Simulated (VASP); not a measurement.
Mg2BeN2: relaxation of cell and atoms with PBEsol

Mg2BeN2:

```xyz
5
Lattice="3.3576 0.0000 0.0000 -1.6788 2.9078 0.0000 0.0000 0.0000 5.0881" Properties=species:S:1:pos:R:3 pbc="T T T"
Mg    1.6788    0.9693    4.1340
Mg    0.0000    1.9385    0.9541
Be    0.0000    0.0000    2.5441
N     1.6788    0.9693    1.4437
N     0.0000    1.9385    3.6444
```

The cell comes from a database or a generator and needn't be the stable form of this composition.

The cell isn't the ideal one: cell and atoms relaxed tightly for response.

```json
{
  "Program": "VASP 6.6.1",
  "Task": "relaxation of cell and atoms",
  "Functional": "PBEsol",
  "Potentials or basis": "VASP PAW PBE potentials, release 64 (Mg, Be, N)",
  "Cutoff": "600 eV",
  "k mesh": "9 × 9 × 6",
  "Occupations": "gaussian, width 0.01 eV",
  "Spin": "no spin polarisation",
  "Dipole correction": "no",
  "Further INCAR settings": "ALGO = Normal; EDIFF = 1e-06; IBRION = 2; EDIFFG = -0.001; NSW = 80; ISIF = 3"
}
```

* Relaxed volume: 9.93 Å³/atom
* Relaxed cell: a = 3.363 Å, b = 3.363 Å, c = 5.068 Å, α = 90.00°, β = 90.00°, γ = 120.00°
* Space group after relaxing (to 0.05 Å): P-3m1 (No. 164)
* Energy gained by relaxing: 0.0 meV/atom
* Ionic steps: 14
* Pressure after relaxing: 0.0 GPa
* Band gap on the k mesh: 1.36 eV, direct

The path:
| step | energy change (eV) | largest force (eV/Å) | pressure (GPa) | volume (Å³) |
| --- | --- | --- | --- | --- |
| 1 | 0.0000 | 0.0122 | 0.06 | 49.68 |
| 2 | -0.0001 | 0.0110 | -0.04 | 49.70 |
| 3 | -0.0001 | 0.0091 | -0.19 | 49.74 |
| 4 | -0.0001 | 0.0046 | -0.15 | 49.72 |
| 5 | -0.0002 | 0.0082 | -0.01 | 49.66 |
| 6 | -0.0002 | 0.0079 | -0.01 | 49.66 |
| 7 | -0.0002 | 0.0022 | -0.08 | 49.69 |
| 8 | -0.0002 | 0.0068 | -0.02 | 49.66 |
| 9 | -0.0002 | 0.0068 | -0.02 | 49.66 |
| 10 | -0.0002 | 0.0039 | -0.01 | 49.65 |
| 11 | -0.0002 | 0.0017 | 0.01 | 49.64 |
| 12 | -0.0002 | 0.0018 | 0.00 | 49.64 |
| 13 | -0.0002 | 0.0019 | -0.01 | 49.64 |
| 14 | -0.0002 | 0.0006 | 0.00 | 49.64 |

Final structure:
```
CELL_PARAMETERS angstrom
3.36294 0.00000 0.00000
-1.68147 2.91239 0.00000
0.00000 0.00000 5.06796
ATOMIC_POSITIONS crystal
Mg 0.66667 0.33333 0.81230
Mg 0.33333 0.66667 0.18770
Be 0.00000 0.00000 0.50000
N 0.66667 0.33333 0.28313
N 0.33333 0.66667 0.71687
```

Levels at points of the mesh, in eV from the valence-band top:
| k point | band 5 | band 6 | band 7 | band 8 | band 9 | band 10 | band 11 | band 12 |
| --- | --- | --- | --- | --- | --- | --- | --- | --- |
| (0.00, 0.00, 0.00) | -1.69 | -1.35 | -1.35 | 0.00 | 1.36 | 3.22 | 6.23 | 6.23 |
| (0.00, 0.00, 0.50) | -1.57 | -1.57 | -1.46 | -1.46 | 2.87 | 4.00 | 6.05 | 6.05 |

Wall time 3 min on 1 thread of Intel(R) Xeon(R) Platinum 8259CL CPU @ 2.50GHz (Skylake/Cascade Lake) (shared host), peak memory 0.22 GiB.

Caveat: the PAW data sets were made with another functional, which shifts forces and pressure a little.
